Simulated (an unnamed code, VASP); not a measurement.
# Cross-check of ZnO (ZnO, wurtzite, strained to GaN (10-10)) between VASP and the unnamed code

Wanted: the spread between two codes on one cell, functional and k mesh. The cell is generated by rule, not measured, and may not be a known phase. The structure shown is the end of the unnamed-code relaxation below.

Method: plane waves, with VASP 6.6.1 beside it; PBE, in the unnamed code.

### Step 1. The structure

Symmetry: Cmc2_1, No. 36, orthorhombic system. Conventional cell: a = 3.189 Å, b = 5.829 Å, c = 5.185 Å, α = 90.00°, β = 90.00°, γ = 90.00°. Nearest to Zn lie 4 O at 1.99 Å. O has 4 Zn at 1.99 Å nearest. Farther neighbours and most contacts between anions are not listed.

### Step 2. The unnamed code: relaxation, PBE

The unnamed code runs on its default PAW (the set named soft_2) files.

This run makes the geometry at which the two programs are then compared.

Input file input.yaml:

```yaml
crystal:
  lattice:
    - [3.189, 0.0, 0.0]
    - [0.0, 5.185, 0.0]
    - [0.0, 0.0, 5.6819926742]
  atoms:
    - { symbol: Zn, position: [0.0, 0.0, 0.0] }
    - { symbol: O, position: [0.0, 0.382, 0.0] }
    - { symbol: Zn, position: [0.5, 0.5, 0.1666666667] }
    - { symbol: O, position: [0.5, 0.882, 0.1666666667] }
    - { symbol: Zn, position: [0.5, 0.0, 0.5] }
    - { symbol: O, position: [0.5, 0.382, 0.5] }
    - { symbol: Zn, position: [0.0, 0.5, 0.6666666667] }
    - { symbol: O, position: [0.0, 0.882, 0.6666666667] }
hamiltonian:
  xc: pbe
kpoints:
  mp_grid: { grid: [10, 6, 6] }
scf:
  occupations: { method: fixed }
  convergence: { dr2_threshold: 1.0e-09 }
output:
  eigenvalues: true
relax:
  cell: { fix: [a, b, alpha, beta, gamma] }
  f_tol: 0.01
  max_steps: 40
checkpoint:
  write: pbe.b.run
  compress: false
  write_wavefunctions: false
```

The run is started by

```sh
$ dft run input.yaml --threads 8 --pin off --max-ram 16384MiB --backend cpu --events-out ev --progress --plain --runs-dir out
```

Numbers of over 12 decimals in the logs are rounded to 6 here.

The program printed:

```text
Warning: relax.cell: scf.convergence.dr2_threshold = 1e-9 eV is looser than the 8e-10 eV advised for a relaxation that steers and ends on the stress (1e-10 eV for each atom of the cell: 8). What an SCF threshold leaves in a stress goes as its square root, and in the free energy as the threshold itself, and one threshold admits the most on a small cell: [figures from the program's tests cut] Set scf.convergence.dr2_threshold to 8e-10 eV or tighter. The threshold is an SCF's pass mark: one that does not reach it within its budget of iterations ends unconverged, or closes short of it on a stop that the run arms, and scf.convergence.dr2_threshold's page says what that costs each kind of run
Engine: dft, aarch64-unknown-linux-gnu
Pseudopotentials: kind: paw
Pseudopotential: Zn, paw, valence charge 12, recommended cutoff 420 eV (normal), Zn.paw
Pseudopotential: O, paw, valence charge 6, recommended cutoff 420 eV (normal), O.paw
Functional definition: PBE
  parameter kappa = 0.804
  parameter beta = 0.066725
  exchange = pbe_x(kappa = kappa, mu = beta*pi^2/3)
  correlation = pbe_c(beta = beta)
Crystal: 8 atoms, lattice volume = 93.952 Å³
Basis set: ecut = 420 eV, 1845 PW (Γ), exchange–correlation on 48×72×80 points (8 copies of the dense FFT grid, shifted against one another)
Bands: 44, of which v1, the nominal top of the filled ones, is band 36 counted from 1 (35 counted from 0)
Symmetry: 8 space group operations
Space group: Cmc21 (ITA 36), of the structure as read, at distance tolerance 4.5e-5 Å
k-points: 96 of 360 (time reversal used)
Non-local potential: Zn, projectors of the file, l = 0: 2, l = 1: 2, l = 2: 3, l = 3: 1
Non-local potential: O, projectors of the file, l = 0: 2, l = 1: 2, l = 2: 1
PAW form: soft (Blöchl's): semilocal exchange-correlation on the pseudo side does not see the compensation charge
PAW one-centre angular grid: Zn, 590 points (default); XC on 64 Gauss nodes
PAW one-centre angular grid: O, 110 points (default); XC on 64 Gauss nodes
Initial density: superposition of atomic densities (neutral atoms: chi_scale 0, normalization atom), corrected by the library's trained network
Initial wavefunctions: pseudopotential atomic-orbital guess
Functional: x = pbe(κ = 0.804, μ = 0.219515), c = pbe(β = 0.066725)
SCF iter   1: F=—  HF=-15547.263723 eV  |F-HF|=—  |Δ(HF+E_count)|=         —  Δρ=7.38e-4  dr2=1.65e-4  ethr=1.77e-3  ⟨swp⟩=5.1  Hψ=13741  notcnv=0  defer=549
preconditioner: auto → Resta (q_TF=auto, 2.610 Å⁻¹)  ε∞=7.5  [insulator: Δε(μ)=0.777 eV  Ē_g=12.764 eV  n_scr=34 (ndim 8)  ℏωp=32.5 eV  f_vac=0.035  ε∞_Penn≈7.5]
SCF iter   2: F=—  HF=-15547.266524 eV  |F-HF|=—  |Δ(HF+E_count)|=   2.80e-3  Δρ=4.60e-4  dr2=7.50e-5  ethr=2.29e-7  ⟨swp⟩=2.9  Hψ=10655  notcnv=0  defer=558
SCF iter   3: F=—  HF=-15547.266634 eV  |F-HF|=—  |Δ(HF+E_count)|=   1.10e-4  Δρ=2.77e-4  dr2=3.10e-5  ethr=1.04e-7  ⟨swp⟩=2.0  Hψ=6970  notcnv=0  defer=487
SCF iter   4: F=—  HF=-15547.266751 eV  |F-HF|=—  |Δ(HF+E_count)|=   1.17e-4  Δρ=1.39e-4  dr2=1.33e-5  ethr=4.30e-8  ⟨swp⟩=2.0  Hψ=7589  notcnv=0  defer=548
SCF iter   5: F=—  HF=-15547.266749 eV  |F-HF|=—  |Δ(HF+E_count)|=   1.43e-6  Δρ=3.34e-5  dr2=7.38e-7  ethr=1.84e-8  ⟨swp⟩=2.2  Hψ=6963  notcnv=0  defer=296
SCF iter   6: F=—  HF=-15547.266750 eV  |F-HF|=—  |Δ(HF+E_count)|=   8.92e-7  Δρ=1.37e-5  dr2=1.29e-7  ethr=1.03e-9  ⟨swp⟩=2.0  Hψ=7005  notcnv=0  defer=295
SCF iter   7: F=—  HF=-15547.266750 eV  |F-HF|=—  |Δ(HF+E_count)|=   2.21e-7  Δρ=2.07e-6  dr2=4.44e-9  ethr=1.79e-10  ⟨swp⟩=2.0  Hψ=7180  notcnv=0  defer=295
SCF iter   8: F=-15547.266750 eV  HF=-15547.266750 eV  |F-HF|=4.49e-10  |Δ(HF+E_count)|=   7.08e-9  Δρ=9.79e-7  dr2=8.63e-10  ethr=1.39e-12  ⟨swp⟩=10.0  Hψ=20454  notcnv=0
SCF 1 converged in 8 iterations: F = -15547.266750 eV  dr2 = 8.63e-10
  greatest PAW one-centre occupation: 0.987 electrons in one spin orbital (limit 2), on the Zn atom at site 4 (counted from 0), in its partial waves of l = 2
relax step   1: F+E_penalty+E_count = -15547.26675040 eV  Δ(F+E_penalty+E_count) = +0.000e0 eV  max|allowed force component| = 2.425e-1 eV/Å  Δτ_max = 0.0000 Å  P = +6.999 GPa  Ω = 93.952 Å³  fix = [a, b, alpha, beta, gamma]  reactions: a +9.578, b +6.984 GPa  (8 SCF iters, accepted)
[...]
relax step   6: F+E_penalty+E_count = -15547.32198920 eV  Δ(F+E_penalty+E_count) = +5.149e-4 eV  max|allowed force component| = 7.568e-4 eV/Å  Δτ_max = 0.0019 Å  P = +2.817 GPa  Ω = 96.380 Å³  energy of the carried Pulay correction = -6.553e-4 eV  fix = [a, b, alpha, beta, gamma]  reactions: a +4.356, b +4.115 GPa  (7 SCF iters, accepted)
[...]
relax step   7: F+E_penalty+E_count = -15547.32271005 eV  Δ(F+E_penalty+E_count) = -7.209e-4 eV  max|allowed force component| = 7.716e-4 eV/Å  Δτ_max = 0.0000 Å  P = +2.821 GPa  Ω = 96.380 Å³  fix = [a, b, alpha, beta, gamma]  reactions: a +4.356, b +4.116 GPa  stress off target by 1.02e-2 GPa on what of the cell is left free  SCF on the basis re-selected at this cell (its energy is not comparable with the rows above)  (4 SCF iters)
basis re-selected at this cell: Δ(F+E_penalty+E_count) = -7.209e-4 eV, ΔP = +0.004 GPa vs the last step (what re-selecting the basis moved, of the pressure what is left beyond the Pulay correction that the steps carried, after the strain that the cell walked since its last selection, with what the two solves' SCF thresholds leave and, on support functions, any second-order correction that the steps lacked; it is no m [...]
SCF converged after 4 iterations
Free energy (F): -15547.322710 eV
Harris-Foulkes:  -15547.322710 eV  (|F-HF|=4.22e-10)
Internal energy: -15547.322710 eV  (E = F + TS)
E sigma→0 (E₀):  -15547.322710 eV
Fermi energy:    7.089867 eV
--- Per-component energies (eV) ---
  E_band       = 120.790127
  E_kinetic    = 1222.365143
  E_local      = -8040.205089  (includes V_loc(G=0)·N_el)
  E_nonlocal   = 2670.719857
  E_hartree    = 3303.219701
  E_xc         = -839.487782
  E_vxc        = -579.142884  (∫ρ·V_xc dr)
  E_paw        = -7961.223239  (= ΣΔE_a)
  E_vpaw       = -1759.393010  (= ΣTr[D̂ρ^β])
  E_aug_tail   = 0.008357  (compensation charges beyond the density's cutoff)
  E_ewald      = -5902.719658
  E_smearing   = -0.000000  (= −TS)
  E_closure    = 0.000000  (closes the sum)
  Σ components = -15547.322710   (vs F -15547.322710, Δ=0.00e0)
--- Forces (eV/Å), atoms counted from 1 ---
  atom   1  Zn    -0.00000000     0.00035948     0.00041931
  atom   2  O      0.00000000    -0.00036073     0.00077163
  atom   3  Zn    -0.00000000     0.00035948    -0.00041931
  atom   4  O     -0.00000000    -0.00036073    -0.00077163
  atom   5  Zn    -0.00000000     0.00035948     0.00041931
  atom   6  O      0.00000000    -0.00036073     0.00077163
  atom   7  Zn     0.00000000     0.00035948    -0.00041931
  atom   8  O     -0.00000000    -0.00036073    -0.00077163
  max |Σ_I F_I| component: 5.03e-6 eV/Å
--- Stress (GPa, compression-positive) ---
        4.356252      -0.000000       0.000000
       -0.000000       4.115597       0.000000
        0.000000       0.000000      -0.010160
  P = ⅓ Tr σ = 2.8206 GPa (28.206 kbar)
--- Band table (eV; the first three rows and the last of 96) ---
  k-point 0: bands = [... 32 lower, 6.3828, 6.9437, 6.9496, 7.0899, 7.8178, 12.1126, 12.8530, 13.9114, ... 4 higher]
  k-point 1: bands = [... 32 lower, 6.3540, 6.4769, 6.8961, 7.0430, 8.3651, 12.2373, 12.4079, 14.4460, ... 4 higher]
  k-point 2: bands = [... 32 lower, 6.1762, 6.5112, 6.7422, 6.9093, 9.2611, 11.2592, 13.1406, 14.6231, ... 4 higher]
  k-point 95: bands = [... 32 lower, 5.7826, 5.7826, 5.7826, 5.7826, 12.7422, 12.7422, 12.7422, 12.7422, ... 4 higher]
--- Relaxed structure (5 steps of the walk, 5 accepted, 2 SCFs on fresh bases) ---
  F+E_penalty+E_count = -15547.32271005 eV   max|allowed force component| = 7.716e-4 eV/Å   (the final SCF, on the basis selected at the relaxed cell)
  cell:  # Å, volume = 96.3803 Å³
    - [3.189, 0, 0]
    - [0, 5.185, 0]
    - [0, 0, 5.828881]
  atoms:
    - { symbol: Zn, position: [0.0, -0.00119834, -0.00303] }
    - { symbol: O, position: [0, 0.383198, -0.00562031] }
    - { symbol: Zn, position: [0.5, 0.498802, 0.169697] }
    - { symbol: O, position: [0.5, 0.883198, 0.172287] }
    - { symbol: Zn, position: [0.5, -0.00119834, 0.496970] }
    - { symbol: O, position: [0.5, 0.383198, 0.494380] }
    - { symbol: Zn, position: [0.0, 0.498802, 0.669697] }
    - { symbol: O, position: [0, 0.883198, 0.672287] }
```

Run time: 38 s. Hardware: 8 threads of Arm Neoverse V2, shared host; peak memory 0.69 GiB.

### Step 3. VASP: single point, PBE

The same cell, functional and mesh now go to VASP, with its own data sets.

Lines of VASP's logs that name or quote its potential files are left out.

Input file INCAR:

```
SYSTEM = ZnO
PREC = Accurate
ENCUT = 600
EDIFF = 1E-06
NELM = 120
ISMEAR = 0
SIGMA = 0.01
LREAL = .FALSE.
ALGO = Normal
GGA = PE
NBANDS = 44
LORBIT = 11
LWAVE = .FALSE.
LCHARG = .FALSE.
ISIF = 2
LASPH = .TRUE.
GGA_COMPAT = .FALSE.
EFERMI = MIDGAP
KPAR = 2
```

Input file POSCAR:

```
ZnO
1.0
    3.1890000000      0.0000000000      0.0000000000
    0.0000000000      5.1850000000      0.0000000000
    0.0000000000      0.0000000000      5.8288809708
Zn O
4 4
Direct
    0.0000000000      0.9988016621      0.9969700032
    0.5000000000      0.4988016621      0.1696966635
    0.5000000000      0.9988016621      0.4969700032
    0.0000000000      0.4988016621      0.6696966635
    0.0000000000      0.3831983379      0.9943796907
    0.5000000000      0.8831983379      0.1722869760
    0.5000000000      0.3831983379      0.4943796907
    0.0000000000      0.8831983379      0.6722869760
```

Input file KPOINTS:

```
Automatic mesh
0
Gamma
10 6 6
0 0 0
```

Potentials, in the order of the species: Zn and O (PBE family, release 64).

The run is started by

```sh
$ mpirun -np 2 vasp_std
```

The program printed:

```text
[banner, memory and clock lines left out]
running    2 mpi-ranks, on    1 nodes
 distrk:  each k-point on    1 cores,    2 groups
 distr:  one band on    1 cores,    1 groups

 POSCAR found type information on POSCAR ZnO
 POSCAR found :  2 types and       8 ions
 LDA part: xc-table for (Slater+PW92), standard interpolation
 POSCAR, INCAR and KPOINTS ok, starting setup
 FFT: planning ... GRIDC
 FFT: planning ... GRID_SOFT
 FFT: planning ... GRID
 WAVECAR not read
 entering main loop
       N       E                     dE             d eps       ncg     rms          rms(c)
DAV:   1     0.802538683092E+03    0.80254E+03   -0.38589E+04  8464   0.262E+03
DAV:   2     0.870027689082E+02   -0.71554E+03   -0.68410E+03  8656   0.585E+02
DAV:   3    -0.351927701649E+02   -0.12220E+03   -0.11949E+03  8948   0.216E+02
DAV:   4    -0.420646768023E+02   -0.68719E+01   -0.68205E+01  9932   0.532E+01
DAV:   5    -0.421377219707E+02   -0.73045E-01   -0.72966E-01  9316   0.580E+00    0.204E+01
DAV:   6    -0.353040430303E+02    0.68337E+01   -0.22367E+01 13584   0.734E+01    0.124E+01
DAV:   7    -0.357340091214E+02   -0.42997E+00   -0.61037E+00  8736   0.201E+01    0.749E+00
DAV:   8    -0.357983233442E+02   -0.64314E-01   -0.18436E+00 11920   0.103E+01    0.276E+00
DAV:   9    -0.356432883678E+02    0.15503E+00   -0.44038E-01 13040   0.912E+00    0.553E-01
DAV:  10    -0.356525714793E+02   -0.92831E-02   -0.15192E-01  8716   0.213E+00    0.246E-01
DAV:  11    -0.356522126985E+02    0.35878E-03   -0.42960E-03  9292   0.419E-01    0.453E-02
DAV:  12    -0.356522937403E+02   -0.81042E-04   -0.21368E-04 10396   0.227E-01    0.275E-02
DAV:  13    -0.356523532688E+02   -0.59528E-04   -0.94572E-05 12296   0.120E-01    0.515E-02
DAV:  14    -0.356523120718E+02    0.41197E-04   -0.84582E-05 11296   0.819E-02    0.121E-02
DAV:  15    -0.356523119613E+02    0.11044E-06   -0.27949E-05  8748   0.330E-02    0.193E-03
DAV:  16    -0.356523120741E+02   -0.11273E-06   -0.37835E-07  4792   0.402E-03
   1 F= -.35652312E+02 E0= -.35652312E+02  d E =0.000000E+00
```

Hardware: 2 MPI ranks of Intel Xeon Platinum 8375C at 2.90GHz (Ice Lake), shared host.

From OUTCAR (step 3):

```text
ion  position               nearest neighbor table
   1  0.000  0.999  0.997-   8 1.99   6 1.99   6 1.99   5 1.99
   2  0.500  0.499  0.170-   7 1.99   5 1.99   5 1.99   6 1.99
   3  0.500  0.999  0.497-   6 1.99   8 1.99   8 1.99   7 1.99
   4  0.000  0.499  0.670-   5 1.99   7 1.99   7 1.99   8 1.99
   5  0.000  0.383  0.994-   4 1.99   2 1.99   2 1.99   1 1.99
   6  0.500  0.883  0.172-   3 1.99   1 1.99   1 1.99   2 1.99
   7  0.500  0.383  0.494-   2 1.99   4 1.99   4 1.99   3 1.99
   8  0.000  0.883  0.672-   1 1.99   3 1.99   3 1.99   4 1.99

  LATTYP: Found a simple orthorhombic cell.
 ALAT       =     3.1890000000
 B/A-ratio  =     1.6259015365
 C/A-ratio  =     1.8278083947

 Subroutine GETGRP returns: Found  4 space group operations
 (whereof  2 operations were pure point group operations)

The static configuration has the point symmetry C_1h.
 The point group associated with its full space group is C_2v.

 Found     96 irreducible k-points:

   k-points           NKPTS =     96   k-points in BZ     NKDIM =     96   number of bands    NBANDS=     44

   dimension x,y,z NGX =    28 NGY =   42 NGZ =   48
   dimension x,y,z NGXF=    56 NGYF=   84 NGZF=   96

   ENCUT  =  600.0 eV  44.10 Ry    6.64 a.u.   6.37 10.36 11.64*2*pi/ulx,y,z

   NELECT =      72.0000    total number of electrons

 k-points in reciprocal lattice and weights: Automatic mesh
   0.00000000  0.00000000  0.00000000       0.003
   0.10000000  0.00000000  0.00000000       0.006
   0.20000000  0.00000000  0.00000000       0.006
   0.30000000  0.00000000  0.00000000       0.006
   0.40000000  0.00000000  0.00000000       0.006
   0.50000000  0.00000000  0.00000000       0.003
   0.00000000  0.16666667  0.00000000       0.006
   0.10000000  0.16666667  0.00000000       0.011
   0.20000000  0.16666667  0.00000000       0.011
[...]
0.40000000  0.50000000  0.50000000       0.006
   0.50000000  0.50000000  0.50000000       0.003

 average (electrostatic) potential at core
       1 -35.9073       2 -35.9073       3 -35.9073       4 -35.9073       5 -73.2100
       6 -73.2100       7 -73.2100       8 -73.2100

 E-fermi :   1.4979

 k-point     1 :       0.0000    0.0000    0.0000
  band No.  band energies     occupation
    ...
     32       0.3449      2.00000
     33       0.4328      2.00000
     34       0.9945      2.00000
     35       1.0027      2.00000
     36       1.1415      2.00000
     37       1.8542      0.00000
     38       6.1417      0.00000
     39       6.8930      0.00000
     40       7.9539      0.00000
     41       8.8701      0.00000
    ...

 k-point     2 :       0.1000    0.0000    0.0000
  band No.  band energies     occupation
    ...
     32       0.1698      2.00000
     33       0.1841      2.00000
     34       0.6239      2.00000
     35       0.9389      2.00000
     36       0.9613      2.00000
     37       2.4810      0.00000
     38       6.4479      0.00000
     39       7.1361      0.00000
     40       8.1470      0.00000
     41       8.8993      0.00000
    ...

 k-point     3 :       0.2000    0.0000    0.0000
  band No.  band energies     occupation
    ...
     32      -0.4401      2.00000
     33      -0.1501      2.00000
     34       0.1237      2.00000
     35       0.7651      2.00000
     36       0.8281      2.00000
     37       3.4444      0.00000
     38       7.2015      0.00000
     39       7.7134      0.00000
     40       8.4699      0.00000
     41       8.9570      0.00000
    ...

  Total        3.0969571      2.9588838      0.5052224      0.0000000      0.0000000      0.0000000
  in kB       51.4822246     49.1869655      8.3985582      0.0000000      0.0000000      0.0000000
  external PRESSURE =      36.3559161 kB  Pullay stress =       0.0000000 kB

  energy-cutoff  :      600.00
  volume of cell :       96.38
      direct lattice vectors                 reciprocal lattice vectors
     3.189000000  0.000000000  0.000000000     0.313577924  0.000000000  0.000000000
     0.000000000  5.185000000  0.000000000     0.000000000  0.192864031  0.000000000
     0.000000000  0.000000000  5.828880971     0.000000000  0.000000000  0.171559516

 POSITION                                       TOTAL-FORCE (eV/Angst)
 -----------------------------------------------------------------------------------
      0.00000      5.17879      5.81122         0.000000     -0.002622     -0.006438
      1.59450      2.58629      0.98914         0.000000     -0.002622      0.006438
      1.59450      5.17879      2.89678         0.000000     -0.002622     -0.006438
      0.00000      2.58629      3.90358         0.000000     -0.002622      0.006438
      0.00000      1.98688      5.79612         0.000000      0.002622     -0.005821
      1.59450      4.57938      1.00424        -0.000000      0.002622      0.005821
      1.59450      1.98688      2.88168         0.000000      0.002622     -0.005821
      0.00000      4.57938      3.91868         0.000000      0.002622      0.005821
 -----------------------------------------------------------------------------------
    total drift:                                0.000000     -0.000641     -0.000015

  FREE ENERGIE OF THE ION-ELECTRON SYSTEM (eV)
  ---------------------------------------------------
  free  energy   TOTEN  =       -35.6523120741 eV

  energy  without entropy=      -35.6523120741  energy(sigma->0) =      -35.65231207

 total charge
# of ion       s       p       d       tot
------------------------------------------
    1        0.453   0.474   9.899  10.827
    2        0.453   0.474   9.899  10.827
    3        0.453   0.474   9.899  10.827
    4        0.453   0.474   9.899  10.827
    5        1.547   3.452   0.000   4.999
    6        1.547   3.452   0.000   4.999
    7        1.547   3.452   0.000   4.999
    8        1.547   3.452   0.000   4.999
--------------------------------------------------
tot          7.999  15.705  39.597  63.302

[... 3 further parts left out ...]
```

The run ends at a pressure of 3.64 GPa, with forces up to 0.0070 eV/Å.

### Step 4. Differences

Known differences besides the potentials themselves: fixed occupations in the unnamed code, narrow Gaussian smearing in VASP; the cutoff is 420 eV in the unnamed code and 600 eV in VASP; the unnamed code's pressure holds a Pulay correction, VASP's none. Total energies have different zeros and are not compared.

Compared:

```
              quantity  unnamed  VASP  difference
        pressure (GPa)    2.82   3.64       -0.82
gap on the k mesh (eV)   0.728  0.713      +0.015
```

The largest component of a force difference here is 7 meV/Å. A gap on the mesh is an upper bound, since the band edges may lie between its points.

### Step 5. Outcome

```
difference in gap on the k mesh (single point, PBE) : 0.015 eV
difference in pressure (single point, PBE)          : -0.82 GPa
```

In words: The difference in pressure is -0.82 GPa (single point, PBE), within the 1 GPa picked in this series as the mark of a large difference. Such differences can come from data sets, numerical settings and the points named under the comparisons, not from the functional's error against experiment.

[Lines on the potential files, build, host, timing and source positions are cut from VASP's logs without a mark.]

[Logs are printed without paths, hosts, clocks, repeated set-up lines and the standing remarks that a program may print on its own settings, such as how far it seeks lower states.]

[Hosts, paths, dates, database ids (printed as entryN), source tags and the programs' standing remarks are cut or masked in the printed files.]

[VASP runs that did not converge can be left out without a line of their own.]
